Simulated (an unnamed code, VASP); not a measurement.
# WSe2 (armchair WSe2 ribbon N=5 bare edges) in two plane-wave programs, part 2 of 3

One calculation is typed for both programs; each brings its own data sets. How far apart do they land? Of the first pair: The structure shown is the start of the unnamed-code relaxation below; VASP solves that cell, so the two are compared at the walk's first step.

VASP 6.6.1 and the unnamed code.

So far: The starting structure; the unnamed code: relaxation, PBE.

**3. VASP: single point, PBE, start cell, pair 1**

Level of this step: PBE, zero-moment start; plane waves and PAW (W, Se) (VASP).

The same cell, functional, mesh and smearing now go to VASP, with its own data sets.

Lines of VASP's logs that name or quote its potential files are left out.

Input file INCAR:

```
SYSTEM = WSe2
PREC = Accurate
ENCUT = 520
EDIFF = 1E-06
NELM = 200
ISMEAR = -1
SIGMA = 0.05
LREAL = .FALSE.
ALGO = Normal
GGA = PE
NBANDS = 67
ISPIN = 2
MAGMOM = 0 -0 0 -0 -0 -0 -0 0 0 -0 -0 -0 -0 -0 -0
LASPH = .TRUE.
LMAXMIX = 4
LORBIT = 11
LWAVE = .FALSE.
LCHARG = .FALSE.
ISIF = 2
GGA_COMPAT = .FALSE.
KPAR = 4
```

Input file POSCAR:

```
WSe2
1.0
   13.6400000000      0.0000000000      0.0000000000
    0.0000000000     10.3600000000      0.0000000000
    0.0000000000      0.0000000000      5.7504090000
W Se
5 10
Direct
    0.2565982405      0.5000000000      0.0000000000
    0.5000000000      0.5000000000      0.0000000000
    0.7434017595      0.5000000000      0.0000000000
    0.3782991202      0.5000000000      0.4999999130
    0.6217008798      0.5000000000      0.4999999130
    0.2565982405      0.6621621622      0.3333333333
    0.2565982405      0.3378378378      0.3333333333
    0.5000000000      0.6621621622      0.3333333333
    0.5000000000      0.3378378378      0.3333333333
    0.7434017595      0.6621621622      0.3333333333
    0.7434017595      0.3378378378      0.3333333333
    0.3782991202      0.6621621622      0.8333332464
    0.3782991202      0.3378378378      0.8333332464
    0.6217008798      0.6621621622      0.8333332464
    0.6217008798      0.3378378378      0.8333332464
```

Input file KPOINTS:

```
Automatic mesh
0
Gamma
1 1 14
0 0 0
```

The projector-augmented-wave data sets are W and Se (PBE family, release 64).

Command:

```console
mpirun -np 4 vasp_std
```

Numbers of over 12 decimals in the logs are rounded to 6 here.

What it wrote:

```text
[banner, memory and clock lines left out]
running    4 mpi-ranks, on    1 nodes
 distrk:  each k-point on    1 cores,    4 groups
 distr:  one band on    1 cores,    1 groups

 POSCAR found type information on POSCAR W Se
 POSCAR found :  2 types and      15 ions
 LDA part: xc-table for (Slater+PW92), standard interpolation
 POSCAR, INCAR and KPOINTS ok, starting setup
 FFT: planning ... GRIDC
 FFT: planning ... GRID_SOFT
 FFT: planning ... GRID
 WAVECAR not read
 entering main loop
       N       E                     dE             d eps       ncg     rms          rms(c)
DAV:   1     0.565963020147E+03    0.56596E+03   -0.31060E+04  2144   0.103E+03
DAV:   2    -0.219275994266E+02   -0.58789E+03   -0.55426E+03  3056   0.194E+02
DAV:   3    -0.105298358874E+03   -0.83371E+02   -0.82087E+02  2632   0.784E+01
DAV:   4    -0.108070951621E+03   -0.27726E+01   -0.27417E+01  2896   0.158E+01
DAV:   5    -0.108140062505E+03   -0.69111E-01   -0.68838E-01  3032   0.236E+00    0.425E+01
DAV:   6    -0.103902628184E+03    0.42374E+01   -0.40636E+01  3021   0.170E+01    0.207E+01
DAV:   7    -0.107339343079E+03   -0.34367E+01   -0.48021E+01  3351   0.297E+01    0.183E+01
DAV:   8    -0.100376915609E+03    0.69624E+01   -0.80706E+00  2989   0.125E+01    0.101E+01
DAV:   9    -0.992150151383E+02    0.11619E+01   -0.15802E+00  2562   0.536E+00    0.298E+00
DAV:  10    -0.991111491209E+02    0.10387E+00   -0.54024E-01  2928   0.209E+00    0.173E+00
DAV:  11    -0.990820648384E+02    0.29084E-01   -0.78686E-02  3080   0.821E-01    0.788E-01
DAV:  12    -0.990834759627E+02   -0.14111E-02   -0.15922E-02  2856   0.584E-01    0.605E-01
DAV:  13    -0.990811313193E+02    0.23446E-02   -0.69007E-03  2632   0.401E-01    0.340E-01
DAV:  14    -0.990800729091E+02    0.10584E-02   -0.63629E-03  2912   0.268E-01    0.130E-01
[...]
DAV:  18    -0.990810302243E+02   -0.17485E-03   -0.25860E-05  2328   0.188E-02    0.140E-02
DAV:  19    -0.990812435347E+02   -0.21331E-03   -0.39869E-05  2480   0.200E-02    0.986E-03
DAV:  20    -0.990812891864E+02   -0.45652E-04   -0.67702E-06  2832   0.761E-03    0.940E-03
DAV:  21    -0.990813154032E+02   -0.26217E-04   -0.75882E-06  2528   0.660E-03    0.370E-03
DAV:  22    -0.990813267885E+02   -0.11385E-04   -0.36238E-06  2456   0.370E-03    0.319E-03
DAV:  23    -0.990813306841E+02   -0.38956E-05   -0.13574E-06  2048   0.209E-03    0.325E-03
DAV:  24    -0.990813332355E+02   -0.25514E-05   -0.20725E-06  1944   0.216E-03    0.342E-03
DAV:  25    -0.990813328865E+02    0.34901E-06   -0.20930E-07  1343   0.123E-03
   1 F= -.99081333E+02 E0= -.99055595E+02  d E =-.514757E-01  mag=    -0.0081
```

OUTCAR, selected parts (step 3):

```text
ion  position               nearest neighbor table
   1  0.257  0.500  0.000-   6 2.55   7 2.55  12 2.55  13 2.55   4 3.32   2 3.32   4 3.32
   2  0.500  0.500  0.000-   8 2.55   9 2.55  12 2.55  13 2.55  14 2.55  15 2.55   4 3.32   5 3.32
                             1 3.32   3 3.32   4 3.32   5 3.32
   3  0.743  0.500  0.000-  10 2.55  11 2.55  14 2.55  15 2.55   5 3.32   2 3.32   5 3.32
   4  0.378  0.500  0.500-   6 2.55   7 2.55   8 2.55   9 2.55  12 2.55  13 2.55   1 3.32   2 3.32
                             5 3.32   1 3.32   2 3.32
   5  0.622  0.500  0.500-  10 2.55  11 2.55   8 2.55   9 2.55  14 2.55  15 2.55   3 3.32   2 3.32
                             4 3.32   3 3.32   2 3.32
   6  0.257  0.662  0.333-   4 2.55   1 2.55
   7  0.257  0.338  0.333-   4 2.55   1 2.55
   8  0.500  0.662  0.333-   4 2.55   5 2.55   2 2.55
   9  0.500  0.338  0.333-   4 2.55   5 2.55   2 2.55
  10  0.743  0.662  0.333-   5 2.55   3 2.55
  11  0.743  0.338  0.333-   5 2.55   3 2.55
  12  0.378  0.662  0.833-   4 2.55   1 2.55   2 2.55
  13  0.378  0.338  0.833-   4 2.55   1 2.55   2 2.55
  14  0.622  0.662  0.833-   5 2.55   3 2.55   2 2.55
  15  0.622  0.338  0.833-   5 2.55   3 2.55   2 2.55

  LATTYP: Found a simple orthorhombic cell.
 ALAT       =     5.7504090000
 B/A-ratio  =     1.8016109811
 C/A-ratio  =     2.3720051913

 Subroutine GETGRP returns: Found  4 space group operations
 (whereof  4 operations were pure point group operations)

The static configuration has the point symmetry C_2v.

 Found      8 irreducible k-points:

   k-points           NKPTS =      8   k-points in BZ     NKDIM =      8   number of bands    NBANDS=     67

   dimension x,y,z NGX =   108 NGY =   80 NGZ =   48
   dimension x,y,z NGXF=   216 NGYF=  160 NGZF=   96

   ENCUT  =  520.0 eV  38.22 Ry    6.18 a.u.  25.36 19.26 10.69*2*pi/ulx,y,z

   NELECT =      90.0000    total number of electrons

 k-points in reciprocal lattice and weights: Automatic mesh
   0.00000000  0.00000000  0.00000000       0.071
   0.00000000  0.00000000  0.07142857       0.143
   0.00000000  0.00000000  0.14285714       0.143
   0.00000000  0.00000000  0.21428571       0.143
   0.00000000  0.00000000  0.28571429       0.143
   0.00000000  0.00000000  0.35714286       0.143
   0.00000000  0.00000000  0.42857143       0.143
   0.00000000  0.00000000  0.50000000       0.071

 average (electrostatic) potential at core
       1 -47.4395       2 -47.3434       3 -47.4395       4 -47.0814       5 -47.0814
       6 -58.9297       7 -58.9297       8 -59.5391       9 -59.5391      10 -58.9297
      11 -58.9297      12 -59.6946      13 -59.6946      14 -59.6946      15 -59.6946

 E-fermi :  -0.9665

 spin component 1
 k-point     1 :       0.0000    0.0000    0.0000
  band No.  band energies     occupation
    ...
     41      -1.7772      1.00000
     42      -1.5313      0.99999
     43      -1.2732      0.99784
     44      -1.2035      0.99134
     45      -1.0199      0.74454
     46      -0.9187      0.27785
     47      -0.7200      0.00719
     48      -0.5547      0.00027
     49      -0.5209      0.00013
     50      -0.1533      0.00000
    ...

 k-point     2 :       0.0000    0.0000    0.0714
  band No.  band energies     occupation
    ...
     41      -1.7863      1.00000
     42      -1.5340      0.99999
     43      -1.2676      0.99758
     44      -1.1835      0.98714
     45      -1.0366      0.80271
     46      -0.9009      0.21218
     47      -0.7634      0.01694
     48      -0.5716      0.00037
     49      -0.5291      0.00016
     50      -0.1486      0.00000
    ...

 k-point     3 :       0.0000    0.0000    0.1429
  band No.  band energies     occupation
    ...
     41      -1.8068      1.00000
     42      -1.5479      0.99999
     43      -1.2457      0.99626
     44      -1.1824      0.98686
     45      -1.0988      0.93385
     46      -0.8367      0.06943
     47      -0.8012      0.03540
     48      -0.6150      0.00088
     49      -0.5451      0.00022
     50      -0.1381      0.00000
    ...

 k-point     4 :       0.0000    0.0000    0.2143
  band No.  band energies     occupation
    ...
     41      -1.8289      1.00000
     42      -1.5817      1.00000
     43      -1.2494      0.99653
     44      -1.2051      0.99161
     45      -1.1869      0.98798
     46      -0.7498      0.01295
     47      -0.7470      0.01227
     48      -0.6662      0.00246
     49      -0.5522      0.00025
     50      -0.1281      0.00000
    ...

 k-point     5 :       0.0000    0.0000    0.2857
  band No.  band energies     occupation
    ...
     41      -1.8497      1.00000
     42      -1.6314      1.00000
     43      -1.3161      0.99908
     44      -1.2741      0.99788
     45      -1.1608      0.97989
     46      -0.7029      0.00511
     47      -0.6620      0.00226
     48      -0.6586      0.00212
     49      -0.5436      0.00021
     50      -0.1234      0.00000
    ...

 k-point     6 :       0.0000    0.0000    0.3571
  band No.  band energies     occupation
    ...
     41      -1.8804      1.00000
     42      -1.6788      1.00000
     43      -1.3419      0.99945
     44      -1.3405      0.99944
     45      -1.1345      0.96648
     46      -0.7093      0.00580
     47      -0.5893      0.00053
     48      -0.5814      0.00045
     49      -0.5282      0.00016
     50      -0.1278      0.00000
    ...

  Total       -4.5311743     -5.0276735    -14.4019625      0.0000000      0.0000000      0.0000000
  in kB       -8.9340524     -9.9129927    -28.3961458      0.0000000      0.0000000      0.0000000
  external PRESSURE =     -15.7477303 kB  Pullay stress =       0.0000000 kB

  energy-cutoff  :      520.00
  volume of cell :      812.59
      direct lattice vectors                 reciprocal lattice vectors
    13.640000000  0.000000000  0.000000000     0.073313783  0.000000000  0.000000000
     0.000000000 10.360000000  0.000000000     0.000000000  0.096525097  0.000000000
     0.000000000  0.000000000  5.750409000     0.000000000  0.000000000  0.173900674

 POSITION                                       TOTAL-FORCE (eV/Angst)
 -----------------------------------------------------------------------------------
      3.50000      5.18000      0.00000         2.428077      0.000000      1.569945
      6.82000      5.18000      0.00000        -0.000000      0.000000     -0.225485
     10.14000      5.18000      0.00000        -2.428077      0.000000      1.569945
      5.16000      5.18000      2.87520        -0.026360      0.000000      0.528543
      8.48000      5.18000      2.87520         0.026360      0.000000      0.528543
      3.50000      6.86000      1.91680        -0.615875     -0.640855     -0.845538
      3.50000      3.50000      1.91680        -0.615875      0.640855     -0.845538
      6.82000      6.86000      1.91680        -0.000000     -0.073866     -0.011582
      6.82000      3.50000      1.91680        -0.000000      0.073866     -0.011582
     10.14000      6.86000      1.91680         0.615875     -0.640855     -0.845538
     10.14000      3.50000      1.91680         0.615875      0.640855     -0.845538
      5.16000      6.86000      4.79201        -0.493821     -0.112332     -0.141544
      5.16000      3.50000      4.79201        -0.493821      0.112332     -0.141544
      8.48000      6.86000      4.79201         0.493821     -0.112332     -0.141544
      8.48000      3.50000      4.79201         0.493821      0.112332     -0.141544
 -----------------------------------------------------------------------------------
    total drift:                                0.000000      0.000000      0.001560

  FREE ENERGIE OF THE ION-ELECTRON SYSTEM (eV)
  ---------------------------------------------------
  free  energy   TOTEN  =       -99.0813328865 eV

  energy  without entropy=      -99.0298571485  energy(sigma->0) =      -99.05559502

 total charge
# of ion       s       p       d       tot
------------------------------------------
    1        0.518   0.385   3.966   4.868
    2        0.526   0.595   4.120   5.241
    3        0.518   0.385   3.966   4.868
    4        0.536   0.595   4.102   5.233
    5        0.536   0.595   4.102   5.233
    6        1.472   2.302   0.039   3.813
    7        1.472   2.302   0.039   3.813
    8        1.480   2.329   0.067   3.875
    9        1.480   2.329   0.067   3.875
   10        1.472   2.302   0.039   3.813
   11        1.472   2.302   0.039   3.813
   12        1.477   2.319   0.068   3.864
   13        1.477   2.319   0.068   3.864
   14        1.477   2.319   0.068   3.864
   15        1.477   2.319   0.068   3.864
--------------------------------------------------
tot         17.387  25.698  20.815  63.899

 magnetization (x)
# of ion       s       p       d       tot
------------------------------------------
    1       -0.001  -0.000  -0.006  -0.007
    2        0.000   0.000   0.000   0.000
    3       -0.001  -0.000  -0.006  -0.007
    4        0.000   0.000   0.001   0.001
    5        0.000   0.000   0.001   0.001
    6        0.000   0.001  -0.000   0.000
    7        0.000   0.001  -0.000   0.000
    8        0.000   0.000   0.000   0.000
    9        0.000   0.000   0.000   0.000
   10        0.000   0.001  -0.000   0.000
   11        0.000   0.001  -0.000   0.000
   12       -0.000   0.000  -0.000   0.000
   13       -0.000   0.000  -0.000   0.000
   14       -0.000   0.000  -0.000   0.000
   15       -0.000   0.000  -0.000   0.000
--------------------------------------------------
tot         -0.001   0.002  -0.009  -0.008

[... 6 further parts left out ...]
```

This run allows spin, but its moments start at zero, where symmetry between the spins tends to hold them, although W can carry a moment.

**4. Differences**

Known differences besides the potentials themselves: the data sets hold 230 valence electrons in the unnamed code (on its default PAW (the set named soft_2) files) and 90 in VASP; the cutoff is 420 eV in the unnamed code and 520 eV in VASP. Total energies have different zeros and are not compared.

Forces on 8 of the 15 atoms, those with the largest forces and the largest differences (eV/Å; atoms numbered as in POSCAR):

```
atom         unnamed x, y, z            VASP x, y, z
  W1     2.367, 0.000, 1.553     2.428, 0.000, 1.570
  W3    -2.367, 0.000, 1.553    -2.428, 0.000, 1.570
  W5     0.043, 0.000, 0.507     0.026, 0.000, 0.529
 Se6  -0.636, -0.603, -0.828  -0.616, -0.641, -0.846
 Se7   -0.636, 0.603, -0.828   -0.616, 0.641, -0.846
Se10   0.636, -0.603, -0.828   0.616, -0.641, -0.846
Se11    0.636, 0.603, -0.828    0.616, 0.641, -0.846
Se15    0.488, 0.054, -0.142    0.494, 0.112, -0.142
```

The forces differ by 28 meV/Å r.m.s., which is 3.9 % of the r.m.s. force of 0.737 eV/Å (both taken over all components). Moments aren't recorded for both runs of this pair, so they may hold unlike magnetic states.

**5. The unnamed code: relaxation, PBE**

This run makes the geometry at which the two programs are then compared. The cell compared in this pair holds 805.15 Å³, against 812.59 Å³ for the pair before.

The structure compared here is the end of the unnamed-code relaxation.

This is the run of step 2 again, met here at its other cell.

(Continued in part 3 of 3.)

[Lines on the potential files, build, host, timing and source positions are cut from VASP's logs without a mark.]

[Logs are printed without paths, hosts, clocks, repeated set-up lines and the standing remarks that a program may print on its own settings, such as how far it seeks lower states.]

[Hosts, paths, dates, database ids (printed as entryN), source tags and the programs' standing remarks are cut or masked in the printed files.]

[VASP runs that did not converge can be left out without a line of their own.]
